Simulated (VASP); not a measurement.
## Cs2Ba: pressure against volume, fitted and tested on a withheld row

System: Cs2Ba, 2 Cs and 1 Ba in the cell, space group P4/mmm. From the study “A VASP study of Cs2Ba (optB88-vdW): structure first, properties next”.

Method: optB88-vdW; plane waves and PAW (Cs_sv, Ba_sv); invented cell (VASP 6.6.1). Settings shared by all rows: PAW datasets (Cs_sv, Ba_sv), PAW release PBE 64, 3×3×6 k-mesh, ENCUT 400 eV, ISMEAR 0, SIGMA 0.05 eV. The k-sampling is coarse for a metal, so the Fermi level, pressures and the shape of the cell carry errors. All values are for a static lattice at zero temperature.

Each row is one run; the cell is scaled evenly and the fractional positions agree within 0.0002.

Computed values, one withheld:

| volume (Å³/atom) | pressure (GPa) |
| --- | --- |
| 104.56 | 0.1697 |
| 106.79 | 0.1101 |
| 109.01 | 0.0568 |
| 111.24 | 0.0122 |
| 113.46 | ? |
| 115.69 | -0.0382 |
| 117.91 | -0.0426 |

Q: Fit the rows given and predict the pressure at volume = 113.46 Å³/atom.

**Law.** The bulk modulus is B = −dP/d ln V, and it changes with volume, so the pressure is fitted as a parabola in u = ln(V/111.24). In symbols, P = c0 + c1 u + c2 u², with pressure in GPa.

**Fit.** Least squares on 6 rows gives c0 = 0.014044, c1 = -1.75778 and c2 = 12.8051.

| volume (Å³/atom) | u | computed | fit | computed − fit |
| --- | --- | --- | --- | --- |
| 104.56 | -0.061929 | 0.1697 | 0.17201 | -0.00231 |
| 106.79 | -0.040826 | 0.1101 | 0.10715 | 0.00295 |
| 109.01 | -0.02025 | 0.0568 | 0.05489 | 0.00191 |
| 111.24 | 0 | 0.0122 | 0.01404 | -0.00184 |
| 115.69 | 0.039224 | -0.0382 | -0.03520 | -0.00300 |
| 117.91 | 0.058232 | -0.0426 | -0.04489 | 0.00229 |

At V = 111.24, where u = 0, the slope gives B = −dP/d ln V = 1.76 GPa. The fit crosses zero pressure at u = 0.00852, V = 112.2 Å³/atom.

Shape and fractional positions are held, so this modulus can lie above that of a cell free to relax.

**Prediction.** At volume = 113.46 Å³/atom, u = 0.01976, so the law predicts -0.01569 GPa. The computed value is -0.0210 GPa, 0.00531 below the prediction. The row lies between fitted rows, so this is an interpolation. The miss is 2.2 times the rms residual of the fit, 0.00243.

So the prediction fails: the law follows the fitted rows but not this one.

Measured cost of this study's runs, whether or not they are used above (VASP, SCF, optB88-vdW, Cs2Ba, 3 atoms, k-mesh 3×3×6, cutoff 400 eV): 7 runs, 2.5 to 3 min each, on 1 MPI rank of AMD EPYC 7R43 (Zen 3), shared host.

[Hosts, paths, dates, database ids (printed as entryN), source tags and the programs' standing remarks are cut or masked in the printed files.]

[A measured line is paired with the nearest computed mode of its activity, which favours agreement.]

[In band tables of VASP the shares of atoms and orbitals are scaled to a sum of 1 inside the atoms' spheres.]
